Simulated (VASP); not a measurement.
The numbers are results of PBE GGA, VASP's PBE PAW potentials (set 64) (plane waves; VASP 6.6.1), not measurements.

Input for VASP

File POSCAR:
```
TiAl
1
    2.8725310000     0.0000000000     0.0000000000
    0.0000000000     2.8241150000     0.0000000000
    0.0000000000     0.0000000000     4.0770390000
Ti Al
1 1
Direct
  0.0000000000   0.0000000000   0.0000000000
  0.5149240000   0.5000000000   0.5000000000
```

KPOINTS:
```
kpoints
0
Gamma
  11 12 8
0 0 0
```

### INCAR
```
# general
SYSTEM   =  TiAl
PREC     =  Accurate
ENCUT    =  400
LREAL    =  F
LASPH    =  T

# electronic loop
EDIFF    =  1E-6
NELM     =  100
ALGO     =  Normal
LMAXMIX  =  4

# smearing
ISMEAR   =  1
SIGMA    =  0.1

# functional
GGA      =  PE

# ions
ISIF     =  2

# output
LWAVE    =  F
LCHARG   =  F
```

POTCAR, in this order: Ti_sv Al (PBE.64 set). Program: vasp_std.

The run wrote:

### OSZICAR
```
       N       E                     dE             d eps       ncg     rms          rms(c)
DAV:   1     0.763242881749E+02    0.76324E+02   -0.65438E+03  4640   0.115E+03
DAV:   2    -0.901594027949E+01   -0.85340E+02   -0.83055E+02  4724   0.299E+02
DAV:   3    -0.138492768700E+02   -0.48333E+01   -0.46283E+01  7113   0.711E+01
DAV:   4    -0.140098007294E+02   -0.16052E+00   -0.15946E+00  5827   0.112E+01
DAV:   5    -0.140165706117E+02   -0.67699E-02   -0.67657E-02  6762   0.209E+00    0.953E+00
DAV:   6    -0.125448207612E+02    0.14717E+01   -0.13060E+01  5720   0.387E+01    0.338E+00
DAV:   7    -0.123947569238E+02    0.15006E+00   -0.13080E+00  5428   0.120E+01    0.182E+00
DAV:   8    -0.123814087238E+02    0.13348E-01   -0.15695E-01  5317   0.430E+00    0.497E-01
DAV:   9    -0.123794792421E+02    0.19295E-02   -0.25922E-02  5489   0.213E+00    0.220E-01
DAV:  10    -0.123795610271E+02   -0.81785E-04   -0.15247E-03  5711   0.440E-01    0.461E-02
DAV:  11    -0.123795478683E+02    0.13159E-04   -0.28030E-04  6093   0.175E-01    0.392E-02
DAV:  12    -0.123795501354E+02   -0.22670E-05   -0.18046E-05  5381   0.472E-02    0.978E-03
DAV:  13    -0.123795498872E+02    0.24819E-06   -0.97487E-07  3540   0.129E-02
   1 F= -.12379550E+02 E0= -.12379765E+02  d E =0.645216E-03
```

### OUTCAR
```
------------------------ aborting loop because EDIFF is reached ----------------------------------------
  FORCE on cell =-STRESS in cart. coord.  units (eV):
  Direction    XX          YY          ZZ          XY          YZ          ZX
  --------------------------------------------------------------------------------------
  Total       -0.8218347     -0.2504024     -0.3659955      0.0000000      0.0000000      0.0000000
  in kB      -39.8110002    -12.1298946    -17.7294113      0.0000000      0.0000000      0.0000000
  external PRESSURE =     -23.2234353 kB  Pullay stress =       0.0000000 kB
  volume of cell :       33.07
      direct lattice vectors                 reciprocal lattice vectors
     2.872531000  0.000000000  0.000000000     0.348125051  0.000000000  0.000000000
     0.000000000  2.824115000  0.000000000     0.000000000  0.354093229  0.000000000
     0.000000000  0.000000000  4.077039000     0.000000000  0.000000000  0.245276045
 POSITION                                       TOTAL-FORCE (eV/Angst)
 -----------------------------------------------------------------------------------
      0.00000      0.00000      0.00000         0.179482      0.000000      0.000000
      1.47914      1.41206      2.03852        -0.179482      0.000000      0.000000
 -----------------------------------------------------------------------------------
    total drift:                               -0.000017      0.000000      0.000000
  FREE ENERGIE OF THE ION-ELECTRON SYSTEM (eV)
  ---------------------------------------------------
  free  energy   TOTEN  =       -12.3795498872 eV

  energy  without entropy=      -12.3801951028  energy(sigma->0) =      -12.37976496
```
(Selected blocks of OUTCAR.)

File OUTCAR:
```
 val. band max:        8.1280501374   @ k =   0.1818   0.0833   0.2500

 cond. band min:       8.1345792726   @ k =   0.0909   0.3333   0.5000


 Fermi energy:         8.1281144793

 k-point     1 :       0.0000    0.0000    0.0000
  band No.  band energies     occupation
      1     -48.5459      2.00000
      2     -24.9496      2.00000
      3     -24.5455      2.00000
      4     -24.4954      2.00000
      5      -0.8097      2.00000
      6       6.3206      2.00000
      7       7.3093      2.00000
      8       7.8127      2.00008
      9      10.1450      0.00000
     10      10.2805      0.00000
     11      11.3245      0.00000

 k-point     2 :       0.0909    0.0000    0.0000
  band No.  band energies     occupation
      1     -48.5422      2.00000
      2     -24.9458      2.00000
      3     -24.5785      2.00000
      4     -24.4927      2.00000
      5      -0.6530      2.00000
      6       6.4432      2.00000
      7       7.3551      2.00000
      8       7.6639      2.00000
      9      10.3045      0.00000
     10      10.3390      0.00000
     11      11.1840      0.00000

 k-point     3 :       0.1818    0.0000    0.0000
  band No.  band energies     occupation
      1     -48.5320      2.00000
      2     -24.9355      2.00000
      3     -24.6664      2.00000
      4     -24.4853      2.00000
      5      -0.1889      2.00000
      6       6.7558      2.00000
      7       7.3245      2.00000
      8       7.3927      2.00000
      9      10.3701      0.00000
     10      10.8364      0.00000
     11      10.8401      0.00000

 k-point     4 :       0.2727    0.0000    0.0000
  band No.  band energies     occupation
      1     -48.5186      2.00000
      2     -24.9220      2.00000
      3     -24.7799      2.00000
      4     -24.4756      2.00000
      5       0.5650      2.00000
      6       6.8504      2.00000
      7       6.9543      2.00000
      8       7.2852      2.00000
      9      10.4428      0.00000
...
```

The compound is TiAl in the L1_0 structure. The cell was not relaxed at this level, atoms are displaced from their ideal sites. The electron count is odd and the run is not spin-polarised, which forces a metal.
